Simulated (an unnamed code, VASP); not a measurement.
# Cross-check of WS2 (2H-WS2 6 layers, 2H (AA')) between VASP and the unnamed code, part 3 of 3

Wanted: the spread between two codes on one cell, functional and k mesh. Of the first pair: The structure shown is the start of the unnamed-code relaxation below; VASP solves that cell, so the two are compared at the walk's first step.

VASP 6.6.1 and the unnamed code.

So far. Step 4 (Comparison): The forces differ by 41 meV/Å r.m.s., which is 3.2 % of the r.m.s. force of 1.296 eV/Å (both taken over all components). Where the cell holds vacuum, a pressure given here is an average over it and none of the material. Step 5 (unnamed code: relaxation, PBE with D3(BJ)): This is the run of step 2 again, met here at its other cell.

**6. VASP: single point, PBE with D3(BJ), relaxed cell, pair 2**

Level of this step: PBE with D3(BJ), no spin polarisation; plane waves and PAW (S, W) (VASP).

The same cell, functional, mesh and smearing now go to VASP, with its own data sets.

Contents of INCAR:

```
SYSTEM = WS2
PREC = Accurate
ENCUT = 520
EDIFF = 1E-06
NELM = 120
ISMEAR = -1
SIGMA = 0.05
LREAL = .FALSE.
ALGO = Normal
GGA = PE
IVDW = 12
NBANDS = 72
LASPH = .TRUE.
LORBIT = 11
LWAVE = .FALSE.
LCHARG = .FALSE.
ISIF = 2
LDIPOL = .TRUE.
IDIPOL = 3
DIPOL = 0.5 0.5 0.5
LVHAR = .TRUE.
GGA_COMPAT = .FALSE.
EFERMI = MIDGAP
NELMDL = -8
KPAR = 4
```

Contents of POSCAR:

```
WS2
1.0
    3.1549065449      0.0000000000      0.0000000000
   -1.5774532725      2.7322292145      0.0000000000
    0.0000000000      0.0000000000    102.7537213898
S W
12 6
Direct
    0.3333333333      0.6666666667      0.3368591069
    0.3333333333      0.6666666667      0.3675388403
    0.0000000000      0.0000000000      0.3960329641
    0.0000000000      0.0000000000      0.4266801109
    0.3333333333      0.6666666667      0.4551348729
    0.3333333333      0.6666666667      0.4857803593
    0.0000000000      0.0000000000      0.5142196407
    0.0000000000      0.0000000000      0.5448651271
    0.3333333333      0.6666666667      0.5733198891
    0.3333333333      0.6666666667      0.6039670359
    0.0000000000      0.0000000000      0.6324611597
    0.0000000000      0.0000000000      0.6631408931
    0.0000000000      0.0000000000      0.3522082941
    0.3333333333      0.6666666667      0.4113568218
    0.0000000000      0.0000000000      0.4704576791
    0.3333333333      0.6666666667      0.5295423209
    0.0000000000      0.0000000000      0.5886431782
    0.3333333333      0.6666666667      0.6477917059
```

Contents of KPOINTS:

```
Automatic mesh
0
Gamma
12 12 1
0 0 0
```

The projector-augmented-wave data sets are S and W (PBE family, release 64).

Launch:

```
$ mpirun -np 4 vasp_std
```

The log of the run:

```text
[banner, memory and clock lines left out]
running    4 mpi-ranks, on    1 nodes
[...]
[... a notice as in an earlier step ...]

 LDA part: xc-table for (Slater+PW92), standard interpolation
 [... a notice as in an earlier step ...]

 POSCAR, INCAR and KPOINTS ok, starting setup
[...]
entering main loop
       N       E                     dE             d eps       ncg     rms          rms(c)
DAV:   1     0.869296054326E+03    0.86930E+03   -0.39374E+04  2816   0.116E+03
DAV:   2    -0.213356649984E+02   -0.89063E+03   -0.85232E+03  3936   0.248E+02
DAV:   3    -0.145924710070E+03   -0.12459E+03   -0.12314E+03  3288   0.982E+01
DAV:   4    -0.150282838488E+03   -0.43581E+01   -0.43233E+01  3656   0.209E+01
[...]
DAV:  28    -0.141956361915E+03   -0.31964E-05   -0.28739E-08  1840   0.393E-04    0.946E-04
DAV:  29    -0.141956364665E+03   -0.27493E-05   -0.22666E-08  1792   0.315E-04    0.439E-04
DAV:  30    -0.141956365291E+03   -0.62689E-06   -0.15256E-09  1680   0.191E-04
   1 F= -.14938818E+03 E0= -.14938818E+03  d E =-.238794E-05
```

From OUTCAR (step 6):

```text
 Edisp (eV)   -7.43181

  Total      -1.44562    -1.44562    -1.25157     0.00000     0.00000    -0.00000
  in kB      -2.61495    -2.61495    -2.26395     0.00000     0.00000    -0.00000
  external pressure =       -2.50 kB  Pullay stress =        0.00 kB

 POSITION                                       TOTAL-FORCE (eV/Angst)
 -----------------------------------------------------------------------------------
     -0.00000      1.82149     34.61353         0.000000     -0.000000      0.058849
     -0.00000      1.82149     37.76598        -0.000000     -0.000000     -0.057366
      0.00000      0.00000     40.69386         0.000000      0.000000      0.056934
      0.00000      0.00000     43.84297         0.000000     -0.000000     -0.055737
     -0.00000      1.82149     46.76680         0.000000     -0.000000      0.055601
     -0.00000      1.82149     49.91574         0.000000      0.000000     -0.055826
      0.00000      0.00000     52.83798        -0.000000     -0.000000      0.055826
      0.00000      0.00000     55.98692        -0.000000      0.000000     -0.055601
     -0.00000      1.82149     58.91075        -0.000000     -0.000000      0.055737
     -0.00000      1.82149     62.05986        -0.000000     -0.000000     -0.056934
      0.00000      0.00000     64.98774         0.000000      0.000000      0.057366
      0.00000      0.00000     68.14019        -0.000000     -0.000000     -0.058849
      0.00000      0.00000     36.19071         0.000000      0.000000     -0.000962
     -0.00000      1.82149     42.26844         0.000000     -0.000000      0.000319
[...]
-----------------------------------------------------------------------------------
    total drift:                                0.000001     -0.000000      0.000000

  FREE ENERGIE OF THE ION-ELECTRON SYSTEM (eV)
  ---------------------------------------------------
  free  energy   TOTEN  =      -149.3881766134 eV

  energy  without entropy=     -149.3881742255  energy(sigma->0) =     -149.38817542

[... 1 part as in an earlier step ...]

[... 2 further parts left out ...]
[key lines of the parts left out:]
E-fermi :  -0.4838
```

**7. Side by side**

What differs besides the data sets and the points named for the pairs above, as far as they apply: the data sets hold 156 valence electrons in the unnamed code (on its default PAW (the set named soft_2) files) and 108 in VASP. Total energies have different zeros and are not compared.

Both answers:

| quantity | unnamed code | VASP | difference |
| --- | --- | --- | --- |
| gap on the k mesh (eV) | 0.965 | 0.990 | -0.025 |

Forces on 7 of the 18 atoms, those with the largest forces and the largest differences (eV/Å; atoms numbered as in POSCAR):

| atom | unnamed code x, y, z | VASP x, y, z |
| --- | --- | --- |
| S1 | 0.000, 0.000, 0.001 | 0.000, 0.000, 0.059 |
| S2 | 0.000, 0.000, -0.001 | 0.000, 0.000, -0.057 |
| S3 | 0.000, 0.000, 0.001 | 0.000, 0.000, 0.057 |
| S7 | 0.000, 0.000, 0.000 | 0.000, 0.000, 0.056 |
| S10 | 0.000, 0.000, -0.001 | 0.000, 0.000, -0.057 |
| S11 | 0.000, 0.000, 0.001 | 0.000, 0.000, 0.057 |
| S12 | 0.000, 0.000, -0.001 | 0.000, 0.000, -0.059 |

The forces differ by 26 meV/Å r.m.s., where the r.m.s. force is 0.000 eV/Å in the unnamed code and 0.027 eV/Å in VASP: the atoms lie near their places of rest in the unnamed code, so a percentage would say little (all taken over all components). A gap on the mesh is an upper bound, since the band edges may lie between its points; neither run holds spin-orbit coupling, which can move the band edges of a compound of W. Where the cell holds vacuum, a pressure given here is an average over it and none of the material.

**8. Results**

- r.m.s. force difference (single point, PBE with D3(BJ), start cell, pair 1): 3.2 % of the r.m.s. force
- r.m.s. force difference (single point, PBE with D3(BJ), relaxed cell, pair 2): 26 meV/Å

The r.m.s. force difference is 26 meV/Å (single point, PBE with D3(BJ), relaxed cell, pair 2), beyond the 12 meV/Å picked in this series as the mark of a large difference. The data sets hold unlike numbers of valence electrons (156 in the unnamed code and 108 in VASP), so part of the differences may come from the potentials. What causes the difference of the single point, PBE with D3(BJ), start cell, pair 1 pair stays open here. What causes the difference of the single point, PBE with D3(BJ), relaxed cell, pair 2 pair stays open here. How closely two codes agree says nothing of how well the functional describes the real material.

[Lines on the potential files, build, host, timing and source positions are cut from VASP's logs without a mark.]

[Logs are printed without paths, hosts, clocks, repeated set-up lines and the standing remarks that a program may print on its own settings, such as how far it seeks lower states.]

[Hosts, paths, dates, database ids (printed as entryN), source tags and the programs' standing remarks are cut or masked in the printed files.]

[VASP runs that did not converge can be left out without a line of their own.]
